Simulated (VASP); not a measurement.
# Cs3Bi (P1) in VASP: single point with PBEsol

Aim: the single point of Cs3Bi with PBEsol.

Program: VASP 6.6.1. These are calculated values, not measurements. Logs are shortened: lines on timing, memory, paths and dates and some standing lists are left out, and cuts for length are marked.

## 1. The cell of the first run

The typed cell holds 4 atoms: a = 6.614 Å, b = 6.614 Å, c = 6.614 Å, α = 60.00°, β = 60.00°, γ = 60.00°.

## 2. Single point, PBEsol

The input, INCAR:

```
SYSTEM = Cs3Bi
  ALGO = Normal
  EDIFF = 1E-6
  ENCUT = 520
  GGA = PS
  ISIF = 2
  ISMEAR = -1
  LASPH = .TRUE.
  LCHARG = .FALSE.
  LREAL = .FALSE.
  LWAVE = .FALSE.
  NBANDS = 29
  NELM = 60
  PREC = Accurate
  SIGMA = 0.069
```

The input, KPOINTS:

```
k-points
0
G
  2 2 2
  0 0 0
```

The input, POSCAR:

```
Cs3Bi
1.0
    0.0000000000      4.6765670000      4.6765670000
    4.6765670000      0.0000000000      4.6765670000
    4.6765670000      4.6765670000      0.0000000000
Cs Bi
3 1
Direct
    0.2421914409      0.2563304450      0.2529403513
    0.7452849494      0.7441313254      0.7544057425
    0.5025969905      0.4998402674      0.4977440717
    0.0046095779     -0.0016298280     -0.0008313791
```

Potentials or basis: VASP PAW PBE potentials, release 64 (Cs_sv, Bi_d).

Command:

```sh
> cat potpaw_PBE.64/Cs_sv/POTCAR potpaw_PBE.64/Bi_d/POTCAR > POTCAR
> mpirun -np 1 vasp_std > vasp.out
```

OUTCAR:

```text
SYSTEM = Cs3Bi
   EDIFF = 1E-6
   ENCUT = 520
   GGA = PS
   ISIF = 2
   ISMEAR = -1
   LASPH = .TRUE.
   LREAL = .FALSE.
   NELM = 60
   PREC = Accurate

 ion  position               nearest neighbor table
   1  0.242  0.256  0.253-
   2  0.745  0.744  0.754-
   3  0.503  0.500  0.498-
   4  0.005  0.998  0.999-

  LATTYP: Found a face centered cubic cell.
 ALAT       =     9.3531340000

  Lattice vectors:

 A1 = (   0.0000000000,   4.6765670000,   4.6765670000)
 A2 = (   4.6765670000,   0.0000000000,   4.6765670000)
 A3 = (   4.6765670000,   4.6765670000,   0.0000000000)

Analysis of symmetry for initial positions (statically):
=====================================================================
 Subroutine PRICEL returns:
 Original cell was already a primitive cell.

 Routine SETGRP: Setting up the symmetry group for a
 face centered cubic supercell.

 Subroutine GETGRP returns: Found  1 space group operations
 (whereof  1 operations were pure point group operations)
 out of a pool of 48 trial point group operations.

The static configuration has the point symmetry C_1 .

Analysis of symmetry for dynamics (positions and initial velocities):
=====================================================================
 Subroutine PRICEL returns:
 Original cell was already a primitive cell.

 Routine SETGRP: Setting up the symmetry group for a
 face centered cubic supercell.

 Subroutine GETGRP returns: Found  1 space group operations
 (whereof  1 operations were pure point group operations)
 out of a pool of 48 trial point group operations.

The dynamic configuration has the point symmetry C_1 .

 Subroutine INISYM returns: Found  1 space group operations
 (whereof  1 operations are pure point group operations),
 and found     1 'primitive' translations

----------------------------------------------------------------------------------------

                                     Primitive cell

  volume of cell :     204.5556

  direct lattice vectors                    reciprocal lattice vectors
     0.000000000  4.676567000  4.676567000    -0.106916035  0.106916035  0.106916035
     4.676567000  0.000000000  4.676567000     0.106916035 -0.106916035  0.106916035
     4.676567000  4.676567000  0.000000000     0.106916035  0.106916035 -0.106916035

  length of vectors
     6.613664477  6.613664477  6.613664477     0.185184004  0.185184004  0.185184004

  position of ions in fractional coordinates (direct lattice)
     0.242191441  0.256330445  0.252940351
     0.745284949  0.744131325  0.754405742
     0.502596991  0.499840267  0.497744072
     0.004609578  0.998370172  0.999168621

  ion indices of the primitive-cell ions
   primitive index   ion index
                 1           1
                 2           2
                 3           3
                 4           4

----------------------------------------------------------------------------------------

 KPOINTS: k-points

Automatic generation of k-mesh.
 Grid dimensions read from file:
 generate k-points for:    2    2    2

 Generating k-lattice:

  Cartesian coordinates                     Fractional coordinates (reciprocal lattice)
    -0.053458017  0.053458017  0.053458017     0.500000000  0.000000000  0.000000000
     0.053458017 -0.053458017  0.053458017     0.000000000  0.500000000  0.000000000
     0.053458017  0.053458017 -0.053458017     0.000000000  0.000000000  0.500000000

  Length of vectors
     0.092592002  0.092592002  0.092592002

  Shift w.r.t. Gamma in fractional coordinates (k-lattice)
     0.000000000  0.000000000  0.000000000

 Subroutine IBZKPT returns following result:
 ===========================================

 Found      8 irreducible k-points:

 Following reciprocal coordinates:
            Coordinates               Weight
  0.000000  0.000000  0.000000      1.000000
  0.500000  0.000000  0.000000      1.000000
  0.000000  0.500000  0.000000      1.000000
  0.000000  0.000000  0.500000      1.000000
  0.500000  0.500000  0.500000      1.000000
  0.500000  0.500000  0.000000      1.000000
  0.000000  0.500000  0.500000      1.000000
  0.500000  0.000000  0.500000      1.000000
   k-points           NKPTS =      8   k-points in BZ     NKDIM =      8   number of bands    NBANDS=     29
   number of dos      NEDOS =    301   number of ions     NIONS =      4
   total plane-waves  NPLWV = 125000
   dimension x,y,z NGX =    50 NGY =   50 NGZ =   50
   dimension x,y,z NGXF=   100 NGYF=  100 NGZF=  100
   ions per type =               3   1
   NGX,Y,Z   is equivalent  to a cutoff of  12.57, 12.57, 12.57 a.u.
   NGXF,Y,Z  is equivalent  to a cutoff of  25.14, 25.14, 25.14 a.u.
 SYSTEM =  Cs3Bi
   PREC   = accura    normal or accurate (medium, high low for compatibility)
   ISTART =      0    job   : 0-new  1-cont  2-samecut
   ICHARG =      2    charge: 1-file 2-atom 10-const
   ISPIN  =      1    spin polarized calculation?
   LNONCOLLINEAR =      F non collinear calculations
   LSORBIT =      F    spin-orbit coupling
   LASPH  =      T    aspherical Exc in radial PAW
   ENCUT  =  520.0 eV  38.22 Ry    6.18 a.u.  12.30 12.30 12.30*2*pi/ulx,y,z
   NELM   =     60;   NELMIN=  2; NELMDL= -5     # of ELM steps
   EDIFF  = 0.1E-05   stopping-criterion for ELM
   LREAL  =      F    real-space projection
   EDIFFG = 0.1E-04   stopping-criterion for IOM
   NSW    =      0    number of steps for IOM
   IBRION =     -1    ionic relax: 0-MD 1-quasi-New 2-CG
   NFREE  =      0    steps in history (QN), initial steepest desc. (CG)
   ISIF   =      2    stress and relaxation
   ISYM   =      2    0-nonsym 1-usesym 2-fastsym
   POTIM  = 0.5000    time-step for ionic-motion
   TEBEG  =    0.0;   TEEND  =   0.0 temperature during run
   PSTRESS=    0.0 pullay stress
   NELECT =      42.0000    total number of electrons
   NUPDOWN=      -1.0000    fix difference up-down
   EMIN   =  10.00;   EMAX   =-10.00  energy-range for DOS
   EFERMI =   0.00;   METHOD = LEGACY
   ISMEAR =    -1;   SIGMA  =   0.07  broadening in eV -4-tet -1-fermi 0-gaus
   EFERMI_NEDOS =   21; number of points for ismear=-14 and -15
   IALGO  =     38    algorithm
   IMIX   =      4    mixing-type and parameters
     AMIX     =   0.40;   BMIX     =  1.00
     AMIX_MAG =   1.60;   BMIX_MAG =  1.00
  volume/ion in A,a.u.               =      51.14       345.10
  Fermi-wavevector in a.u.,A,eV,Ry     =   0.965801  1.825098 12.691115  0.932771
  Thomas-Fermi vector in A             =   2.095548
   LORBIT       =      0    0 simple, 1 ext, 2 COOP (PROOUT), +10 PAW based schemes
   GGA     = PS    functional components
   LHFCALC =     F    Hartree Fock is set to
   AEXX    =    0.0000 exact exchange contribution
   IVDW    =     0    specifies the selected vdW correction
   LEPSILON=     F    determine dielectric tensor
   LRPA    =     F    only Hartree local field effects (RPA)
 non-spin polarized calculation
  energy-cutoff  :      520.00
  volume of cell :      204.56
 maximum number of plane-waves:      5577
 NGX is ok and might be reduce to    50
   NGX = 25   NGY = 25   NGZ = 25

 number of electron      41.9999999 magnetization

 Free energy of the ion-electron system (eV)
  ---------------------------------------------------
  ext. energy  EPLUGINS =         0.00000000
  ---------------------------------------------------
  free energy    TOTEN  =        -8.36196584 eV

  energy without entropy =       -8.32345889  energy(sigma->0) =       -8.34271236

 E-fermi :   2.6179     XC(G=0):  -8.0061

 val. band max:        2.4429694096   @ k =   0.5000   0.5000   0.0000
 cond. band min:       2.6382827913   @ k =   0.0000   0.0000   0.0000
 fundamental gap:      0.1953133817
 Fermi energy:         2.6178813515

 k-point     1 :       0.0000    0.0000    0.0000
  band No.  band energies     occupation
      1     -21.0849      2.00000
      2     -20.2072      2.00000
      3     -20.1718      2.00000
      4     -18.4184      2.00000
      5     -18.4181      2.00000
      6     -18.4167      2.00000
[... 21 lines left out ...]
     28       7.2329      0.00000
     29       7.2386      0.00000

 k-point     2 :       0.5000    0.0000    0.0000
  band No.  band energies     occupation
      1     -21.0740      2.00000
      2     -20.1998      2.00000
      3     -20.1931      2.00000
      4     -18.4182      2.00000
      5     -18.4173      2.00000
      6     -18.4163      2.00000
[... 21 lines left out ...]
     28       5.7853      0.00000
     29       6.1320      0.00000

 k-point     3 :       0.0000    0.5000    0.0000
  band No.  band energies     occupation
      1     -21.0747      2.00000
      2     -20.1964      2.00000
      3     -20.1953      2.00000
      4     -18.4183      2.00000
      5     -18.4180      2.00000
      6     -18.4155      2.00000
[... 21 lines left out ...]
     28       5.7498      0.00000
     29       6.0898      0.00000

 k-point     4 :       0.0000    0.0000    0.5000
  band No.  band energies     occupation
      1     -21.0740      2.00000
      2     -20.1994      2.00000
      3     -20.1933      2.00000
      4     -18.4183      2.00000
      5     -18.4174      2.00000
      6     -18.4162      2.00000
[... 21 lines left out ...]
     28       5.7859      0.00000
     29       6.1297      0.00000

 k-point     5 :       0.5000    0.5000    0.5000
  band No.  band energies     occupation
      1     -21.0737      2.00000
      2     -20.2008      2.00000
      3     -20.1924      2.00000
      4     -18.4180      2.00000
      5     -18.4175      2.00000
      6     -18.4164      2.00000
[... 21 lines left out ...]
     28       5.8062      0.00000
     29       6.1739      0.00000

 k-point     6 :       0.5000    0.5000    0.0000
  band No.  band energies     occupation
      1     -21.0706      2.00000
      2     -20.2072      2.00000
      3     -20.1898      2.00000
      4     -18.4181      2.00000
      5     -18.4175      2.00000
      6     -18.4158      2.00000
[... 21 lines left out ...]
     28       5.3100      0.00000
     29       6.7305      0.00000

 k-point     7 :       0.0000    0.5000    0.5000
  band No.  band energies     occupation
      1     -21.0706      2.00000
      2     -20.2072      2.00000
      3     -20.1898      2.00000
      4     -18.4182      2.00000
      5     -18.4173      2.00000
      6     -18.4159      2.00000
[... 21 lines left out ...]
     28       5.3045      0.00000
     29       6.7999      0.00000

 k-point     8 :       0.5000    0.0000    0.5000
  band No.  band energies     occupation
      1     -21.0706      2.00000
      2     -20.2073      2.00000
      3     -20.1897      2.00000
      4     -18.4179      2.00000
      5     -18.4178      2.00000
      6     -18.4157      2.00000
[... 21 lines left out ...]
     28       5.3054      0.00000
     29       6.7493      0.00000

------------------------ aborting loop because EDIFF is reached ----------------------------------------

  FORCE on cell =-STRESS in cart. coord.  units (eV):
  Direction    XX          YY          ZZ          XY          YZ          ZX
  --------------------------------------------------------------------------------------
  -------------------------------------------------------------------------------------
  Total       -0.2531515     -0.2505585     -0.2561042      0.0197839      0.0335710     -0.0166775
  in kB       -1.9828029     -1.9624936     -2.0059300      0.1549569      0.2629441     -0.1306258
  external PRESSURE =      -1.9837422 kB  Pullay stress =       0.0000000 kB

 VOLUME and BASIS-vectors are now :
 -----------------------------------------------------------------------------
  energy-cutoff  :      520.00
  volume of cell :      204.56
      direct lattice vectors                 reciprocal lattice vectors
     0.000000000  4.676567000  4.676567000    -0.106916035  0.106916035  0.106916035
     4.676567000  0.000000000  4.676567000     0.106916035 -0.106916035  0.106916035
     4.676567000  4.676567000  0.000000000     0.106916035  0.106916035 -0.106916035

 POSITION                                       TOTAL-FORCE (eV/Angst)
 -----------------------------------------------------------------------------------
      2.38164      2.31552      2.33137        -0.056124      0.030725      0.001648
      7.00801      7.01340      6.96535         0.008919      0.002574      0.060454
      4.66527      4.67816      4.68796         0.023843     -0.019232     -0.033868
      9.34162      4.69424      4.69050         0.023362     -0.014067     -0.028234
 -----------------------------------------------------------------------------------
    total drift:                                0.000145     -0.000243     -0.000234

  FREE ENERGIE OF THE ION-ELECTRON SYSTEM (eV)
  ---------------------------------------------------
  free  energy   TOTEN  =        -8.3619658413 eV

  energy  without entropy=       -8.3234588885  energy(sigma->0) =       -8.34271236
```

It took 55 s on 1 thread of Intel Xeon Platinum 8488C (Sapphire Rapids), shared host; peak memory 0.34 GiB.

What came out:

```yaml
Free_energy: -8.3620 eV
Pressure: -0.2 GPa
Largest_force: 0.064 eV/Å
```

Forces in eV/Å, atoms in the order of the input:
```
Cs  -0.056  0.031  0.002
Cs   0.009  0.003  0.060
Cs   0.024 -0.019 -0.034
Bi   0.023 -0.014 -0.028
```

Caveat: the k points lie up to 0.58 Å⁻¹ apart; the atoms stand as in a frame of molecular dynamics; the PAW data sets were made with another functional, which shifts forces and pressure a little; spin-orbit coupling is left out, which moves the levels of the heavy elements.
